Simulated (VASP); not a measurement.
# La2Te3 (I4/mmm) in VASP: single point with PBE

Aim: the single point of La2Te3 with PBE.

Program: VASP 6.6.1. These are calculated values, not measurements. Logs are shortened: lines on timing, memory, paths and dates and some standing lists are left out, and cuts for length are marked.

## (1) The cell of the first run

It takes space group I4/mmm (No. 139, tetragonal). The conventional cell has a = 6.038 Å, b = 6.038 Å, c = 9.683 Å, α = 90.00°, β = 90.00°, γ = 90.00°. La (site symmetry 4mm) has 5 Te at 3.05 to 3.51 Å and 1 La at 3.59 Å within 4.0 Å. Within 4.0 Å of Te (site symmetry mmm) lie 2 Te at 3.02 Å and 4 La at 3.51 Å. Te (site symmetry 4/mmm) has 4 Te at 3.02 Å and 2 La at 3.05 Å within 4.0 Å.

The cell was generated, and may not be a known phase.

## (2) Single point, PBE

Input file INCAR:

```
ALGO = Normal ; EDIFF = 1E-6
ENCUT = 500 ; GGA = PE
GGA_COMPAT = False ; ISIF = 2
ISMEAR = 0 ; LASPH = True
LCHARG = False ; LMAXMIX = 6
LREAL = False ; LWAVE = False
NBANDS = 28 ; NELM = 200
PREC = Accurate ; SIGMA = 0.2
```

Input file KPOINTS:

```
k-points
0
Gamma
  4 4 4
```

Input file POSCAR:

```
La2Te3
1.0
   -3.0188215523      3.0188215523      4.8413950593
    3.0188215523     -3.0188215523      4.8413950593
    3.0188215523      3.0188215523     -4.8413950593
La Te
2 3
Direct
    0.1855187891      0.1855187891      0.0000000000
    0.8144812109      0.8144812109      0.0000000000
    0.5000000000      0.0000000000      0.5000000000
    0.0000000000      0.5000000000      0.5000000000
    0.5000000000      0.5000000000      0.0000000000
```

Potentials or basis: VASP PAW PBE potentials, release 64 (La, Te).

On the command line:

```sh
cat potpaw_PBE.64/La/POTCAR potpaw_PBE.64/Te/POTCAR > POTCAR
mpirun -np 1 vasp_std > vasp.out
```

OUTCAR:

```text
EDIFF = 1E-6
   ENCUT = 500
   GGA = PE
   ISIF = 2
   ISMEAR = 0
   LASPH = True
   LREAL = False
   NELM = 200
   PREC = Accurate

 ion  position               nearest neighbor table
   1  0.186  0.186  0.000-   5 3.05   4 3.51   3 3.51   4 3.51   3 3.51   2 3.59
   2  0.814  0.814  0.000-   5 3.05   4 3.51   3 3.51   3 3.51   4 3.51   1 3.59
   3  0.500  0.000  0.500-   5 3.02   5 3.02   1 3.51   2 3.51   2 3.51   1 3.51
   4  0.000  0.500  0.500-   5 3.02   5 3.02   2 3.51   1 3.51   2 3.51   1 3.51
   5  0.500  0.500  0.000-   3 3.02   4 3.02   3 3.02   4 3.02   1 3.05   2 3.05

  LATTYP: Found a body centered tetragonal cell.
 ALAT       =     6.0376431046
 C/A-ratio  =     1.6037367481

  Lattice vectors:

 A1 = (  -3.0188215523,   3.0188215523,   4.8413950593)
 A2 = (   3.0188215523,  -3.0188215523,   4.8413950593)
 A3 = (   3.0188215523,   3.0188215523,  -4.8413950593)

Analysis of symmetry for initial positions (statically):
=====================================================================
 Subroutine PRICEL returns:
 Original cell was already a primitive cell.

 Routine SETGRP: Setting up the symmetry group for a
 body centered tetragonal supercell.

 Subroutine GETGRP returns: Found 16 space group operations
 (whereof 16 operations were pure point group operations)
 out of a pool of 16 trial point group operations.

The static configuration has the point symmetry D_4h.

Analysis of symmetry for dynamics (positions and initial velocities):
=====================================================================
 Subroutine PRICEL returns:
 Original cell was already a primitive cell.

 Routine SETGRP: Setting up the symmetry group for a
 body centered tetragonal supercell.

 Subroutine GETGRP returns: Found 16 space group operations
 (whereof 16 operations were pure point group operations)
 out of a pool of 16 trial point group operations.

The dynamic configuration has the point symmetry D_4h.

 Subroutine INISYM returns: Found 16 space group operations
 (whereof 16 operations are pure point group operations),
 and found     1 'primitive' translations

----------------------------------------------------------------------------------------

                                     Primitive cell

  volume of cell :     176.4840

  direct lattice vectors                    reciprocal lattice vectors
    -3.018821552  3.018821552  4.841395059     0.000000000  0.165627544  0.103276017
[... 82 lines left out ...]
   EDIFFG = 0.1E-04   stopping-criterion for IOM
   NSW    =      0    number of steps for IOM
   IBRION =     -1    ionic relax: 0-MD 1-quasi-New 2-CG
   NFREE  =      0    steps in history (QN), initial steepest desc. (CG)
   ISIF   =      2    stress and relaxation
   ISYM   =      2    0-nonsym 1-usesym 2-fastsym
   POTIM  = 0.5000    time-step for ionic-motion
   TEBEG  =    0.0;   TEEND  =   0.0 temperature during run
   PSTRESS=    0.0 pullay stress
   NELECT =      40.0000    total number of electrons
   NUPDOWN=      -1.0000    fix difference up-down
   EMIN   =  10.00;   EMAX   =-10.00  energy-range for DOS
   EFERMI =   0.00;   METHOD = LEGACY
   ISMEAR =     0;   SIGMA  =   0.20  broadening in eV -4-tet -1-fermi 0-gaus
   EFERMI_NEDOS =   21; number of points for ismear=-14 and -15
   IALGO  =     38    algorithm
   IMIX   =      4    mixing-type and parameters
     AMIX     =   0.40;   BMIX     =  1.00
     AMIX_MAG =   1.60;   BMIX_MAG =  1.00
  volume/ion in A,a.u.               =      35.30       238.19
  Fermi-wavevector in a.u.,A,eV,Ry     =   0.998144  1.886218 13.555357  0.996291
  Thomas-Fermi vector in A             =   2.130347
   LORBIT       =      0    0 simple, 1 ext, 2 COOP (PROOUT), +10 PAW based schemes
   GGA     = PE    functional components
   LHFCALC =     F    Hartree Fock is set to
   AEXX    =    0.0000 exact exchange contribution
   IVDW    =     0    specifies the selected vdW correction
   LEPSILON=     F    determine dielectric tensor
   LRPA    =     F    only Hartree local field effects (RPA)
 non-spin polarized calculation
 Gauss-broadening in eV      SIGMA  =   0.20
  energy-cutoff  :      500.00
  volume of cell :      176.48
 maximum number of plane-waves:      4505
   NGX = 23   NGY = 23   NGZ = 23

 number of electron      39.9999998 magnetization

 Free energy of the ion-electron system (eV)
  ---------------------------------------------------
  ext. energy  EPLUGINS =         0.00000000
  ---------------------------------------------------
  free energy    TOTEN  =       -22.10603456 eV

  energy without entropy =      -21.95398254  energy(sigma->0) =      -22.03000855

 E-fermi :   7.6772     XC(G=0):  -9.2394

 val. band max:        7.6768865252   @ k =   0.5000   0.5000   0.5000
 cond. band min:       7.7158392082   @ k =   0.0000   0.0000   0.0000
 fundamental gap:      0.0389526830
 Fermi energy:         7.6772315350

 k-point     1 :       0.0000    0.0000    0.0000
  band No.  band energies     occupation
      1     -26.0936      2.00000
      2     -26.0266      2.00000
      3     -10.1739      2.00000
      4      -9.7661      2.00000
      5      -9.7661      2.00000
      6      -9.7267      2.00000
[... 392 lines left out ...]
     27       8.6959      0.00000
     28       8.7081      0.00000

------------------------ aborting loop because EDIFF is reached ----------------------------------------

  FORCE on cell =-STRESS in cart. coord.  units (eV):
  Direction    XX          YY          ZZ          XY          YZ          ZX
  --------------------------------------------------------------------------------------
  -------------------------------------------------------------------------------------
  Total        0.0780355      0.0780355     -0.1963283      0.0000000      0.0000000      0.0000000
  in kB        0.7084305      0.7084305     -1.7823295      0.0000000      0.0000000      0.0000000
  external PRESSURE =      -0.1218228 kB  Pullay stress =       0.0000000 kB

 VOLUME and BASIS-vectors are now :
 -----------------------------------------------------------------------------
  energy-cutoff  :      500.00
  volume of cell :      176.48
      direct lattice vectors                 reciprocal lattice vectors
    -3.018821552  3.018821552  4.841395059     0.000000000  0.165627544  0.103276017
     3.018821552 -3.018821552  4.841395059     0.165627544  0.000000000  0.103276017
     3.018821552  3.018821552 -4.841395059     0.165627544  0.165627544  0.000000000

 POSITION                                       TOTAL-FORCE (eV/Angst)
 -----------------------------------------------------------------------------------
      0.00000      0.00000      1.79634         0.000000      0.000000      0.028862
      0.00000      0.00000      7.88645        -0.000000     -0.000000     -0.028862
      0.00000      3.01882      0.00000        -0.000000     -0.000000      0.000000
      3.01882      0.00000      0.00000        -0.000000     -0.000000      0.000000
      0.00000      0.00000      4.84140        -0.000000     -0.000000      0.000000
 -----------------------------------------------------------------------------------
    total drift:                               -0.000000      0.000000      0.000000

  FREE ENERGIE OF THE ION-ELECTRON SYSTEM (eV)
  ---------------------------------------------------
  free  energy   TOTEN  =       -22.1060345583 eV

  energy  without entropy=      -21.9539825394  energy(sigma->0) =      -22.03000855
```

stdout:

```text
POSCAR found type information on POSCAR LaTe
 POSCAR found :  2 types and       5 ions
 scaLAPACK will be used
 LDA part: xc-table for (Slater+PW92), standard interpolation
 POSCAR, INCAR and KPOINTS ok, starting setup
 FFT: planning ... GRIDC
 FFT: planning ... GRID_SOFT
 FFT: planning ... GRID
 WAVECAR not read
 entering main loop
```

It took 2.4 min on 1 thread of Intel Xeon 8481C, shared host; peak memory 0.35 GiB.

What came out:

```yaml
Free_energy: -22.1060 eV
Pressure: 0.0 GPa
Largest_force: 0.029 eV/Å
Band_gap_on_the_k_mesh: zero (bands 20 and 21 overlap by 0.91 eV)
```

Forces on the atoms (eV/Å):
```
La   0.000  0.000  0.029
La   0.000  0.000 -0.029
Te   0.000  0.000  0.000
Te   0.000  0.000  0.000
Te   0.000  0.000  0.000
```

Levels at points of the mesh, in eV from the Fermi level:
```
           k point  band 16  band 17  band 18  band 19  band 20  band 21  band 22  band 23  band 24  band 25
(0.00, 0.00, 0.00)    -3.12    -3.12    -1.76    -0.80    -0.55     0.04     0.57     0.57     0.87     0.87
(0.50, 0.00, 0.00)    -3.75    -2.50    -2.41    -1.98    -0.10     0.34     0.51     0.68     0.77     0.85
(0.50, 0.50, 0.00)    -2.81    -2.72    -2.54    -2.50    -2.46    -0.35    -0.06     0.27     0.56     0.89
(0.50, 0.50, 0.50)    -3.32    -2.59    -2.49    -0.14     0.00     0.38     0.38     0.40     0.42     0.95
```

Caveat: spin-orbit coupling is left out, which moves the levels of the heavy elements.

The gap in the log of VASP goes by the Fermi energy; the results here count the filled bands.